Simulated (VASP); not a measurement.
These are PBEsol GGA, VASP's PBE PAW potentials (set 64) (plane waves; VASP) values and carry that method's errors.

VASP ran on this input.

INCAR:
```
SYSTEM = CdS
PREC = Accurate
ENCUT = 400
EDIFF = 1E-8
NELM = 100
ALGO = Normal
LREAL = .FALSE.
LASPH = .TRUE.
ISMEAR = 0
SIGMA = 0.01
GGA = PS
LMAXMIX = 4
LWAVE = .FALSE.
LCHARG = .FALSE.
IBRION = 8
NSW = 1
LEPSILON = .TRUE.
```

KPOINTS:
```
K-points
0
Gamma
 8 8 8
0 0 0
```

File POSCAR:
```
CdS
1
   -0.0000000000     2.9132300781     2.9132300781
    2.9132300781     0.0000000000     2.9132300781
    2.9132300781     2.9132300781    -0.0000000000
Cd S
1 1
Direct
  1.0000000000   0.0000000000   1.0000000000
  0.2500000000   0.2500000000   0.2500000000
```

POTCAR, in this order: Cd S (PBE.64 set). Program: vasp_std.

The run wrote:

OUTCAR:
```


 HEAD OF MICROSCOPIC STATIC DIELECTRIC TENSOR (INDEPENDENT PARTICLE, excluding Hartree and local field effects)
 ------------------------------------------------------
           7.368952     0.000000     0.000000
           0.000000     7.368952    -0.000000
           0.000000    -0.000000     7.368952
 ------------------------------------------------------

 MACROSCOPIC STATIC DIELECTRIC TENSOR (including local field effects in DFT)
 ------------------------------------------------------
           6.999065     0.000000     0.000000
           0.000000     6.999065    -0.000000
           0.000000     0.000000     6.999065
 ------------------------------------------------------

 PIEZOELECTRIC TENSOR (including local field effects)  for field in x, y, z        (e  Angst)
          XX          YY          ZZ          XY          YZ          ZX
  --------------------------------------------------------------------------------
  x     0.00000    -0.00000    -0.00000     0.00000    -1.99543     0.00000
  y     0.00000    -0.00000     0.00000    -0.00000     0.00000    -1.99543
  z    -0.00000    -0.00000     0.00000    -1.99543    -0.00000     0.00000

 PIEZOELECTRIC TENSOR (including local field effects)  for field in x, y, z        (C/m^2)
          XX          YY          ZZ          XY          YZ          ZX
  --------------------------------------------------------------------------------
  x     0.00000    -0.00000    -0.00000     0.00000    -0.64654     0.00000
  y     0.00000    -0.00000     0.00000    -0.00000     0.00000    -0.64654
  z    -0.00000    -0.00000     0.00000    -0.64654    -0.00000     0.00000

 BORN EFFECTIVE CHARGES (including local field effects) (in |e|, cummulative output)
 ---------------------------------------------------------------------------------
 ion    1
    1     2.21013     0.00000    -0.00000
    2     0.00000     2.21013     0.00000
    3    -0.00000    -0.00000     2.21013
 ion    2
    1    -2.21013    -0.00000     0.00000
    2    -0.00000    -2.21013    -0.00000
    3     0.00000     0.00000    -2.21013
```
(Selected blocks of OUTCAR.)

The dielectric response may not be converged in the k-mesh; for small gaps it tends to come out too large.

The compound is CdS in the zinc blende structure, a metastable form; wurtzite is the usual one. It was relaxed first.
